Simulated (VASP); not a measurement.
These are LDA (Ceperley-Alder, Perdew-Zunger), VASP's LDA PAW potentials (set 64) (plane waves; VASP) values and carry that method's errors.

Input for VASP

### POSCAR
```
Mg2Ge
1
    0.0000000000     3.0577403314     3.0577403314
    3.0577403314     0.0000000000     3.0577403314
    3.0577403314     3.0577403314    -0.0000000000
Mg Ge
2 1
Direct
  0.2500000000   0.2500000000   0.2500000000
  0.7500000000   0.7500000000   0.7500000000
  0.0000000000   0.0000000000   0.0000000000
```

KPOINTS:
```
Automatic mesh
0
Gamma
9 9 9
0 0 0
```

### INCAR
```
# general
SYSTEM =Mg2Ge
PREC   =Accurate
ENCUT  =500   # plane-wave cut-off (eV)
LREAL  =.FALSE.   # projection in real space or not
LASPH  =.TRUE.   # aspherical one-centre terms

# electronic loop
EDIFF  =1E-6   # SCF stop (eV)
NELM   =100
ALGO   =Normal   # blocked Davidson
LMAXMIX=4   # l cut-off of mixed one-centre charges

# smearing
ISMEAR =1
SIGMA  =0.1   # width (eV)

# ions
IBRION =2
NSW    =40
ISIF   =3
EDIFFG =-0.02
PSTRESS=50

# output
LWAVE  =.FALSE.
LCHARG =.FALSE.
```

POTCAR, in this order: Mg Ge_d (LDA.64 set). Program: vasp_std.

Q: Predict the energy per atom (σ→0), volume per atom.

A: 
The energy per atom (σ→0) is -3277 meV/atom. The volume per atom is 19.12 Å³/atom.

**OSZICAR**
```
...
       N       E                     dE             d eps       ncg     rms          rms(c)
DAV:   1    -0.983163131683E+01   -0.71895E-02   -0.22075E-02  1150   0.286E+00    0.228E-01
DAV:   2    -0.983036023425E+01    0.12711E-02   -0.21389E-03  1090   0.841E-01    0.113E-01
DAV:   3    -0.983002106147E+01    0.33917E-03   -0.40743E-04  1125   0.326E-01    0.351E-02
DAV:   4    -0.982998280005E+01    0.38261E-04   -0.30191E-05  1080   0.888E-02    0.129E-02
DAV:   5    -0.982998170886E+01    0.10912E-05   -0.90240E-07   726   0.116E-02    0.411E-03
DAV:   6    -0.982998171280E+01   -0.39340E-08   -0.96937E-08   505   0.536E-03
   2 F= -.80400130E+01 E0= -.80401215E+01  d E =0.337962E-04
```

The compound is Mg2Ge in the antifluorite structure. This run relaxes it under an external pressure of 5 GPa. F and E0 in the last line of OSZICAR include the pressure-volume term, so they are enthalpies per cell; the energy per atom asked for leaves that term out. Symmetry was kept, so distortions that lower it aren't found.
